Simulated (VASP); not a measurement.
Given:

```xyz
9
Lattice="4.2355 0.0000 0.0000 -2.1178 3.6681 0.0000 0.0000 0.0000 21.5759" Properties=species:S:1:pos:R:3 pbc="T T T"
Cd     2.1178     1.2227     7.1874
Cd     0.0000     2.4454    14.3886
Cd     0.0000     0.0000     0.0000
I      0.0000     2.4454     1.7017
I      2.1178     1.2227    19.8743
I      0.0000     2.4454     8.8828
I      2.1178     1.2227    12.6931
I      0.0000     0.0000     5.4889
I      0.0000     0.0000    16.0870
```

Method: revPBE GGA, VASP's PBE PAW potentials (set 64) (plane waves; VASP). Settings: 300 eV cut-off, 6×6×1 Γ-centred mesh, Gaussian smearing of 0.010 eV, potentials Cd I.

At this cut-off the stress carries a Pulay error, which pulls relaxed volumes low.

**Question.** Give the stress tensor in GPa (positive for a compressed cell).

**Answer.** 
```
3.30  0.00  0.00
0.00  3.30  0.00
0.00  0.00  2.99
```
The pressure is its mean diagonal, 3.20 GPa.

The structure comes from a computed database's CdI2 entry; how it stands against other phases isn't given here. The cell was not relaxed at this level.
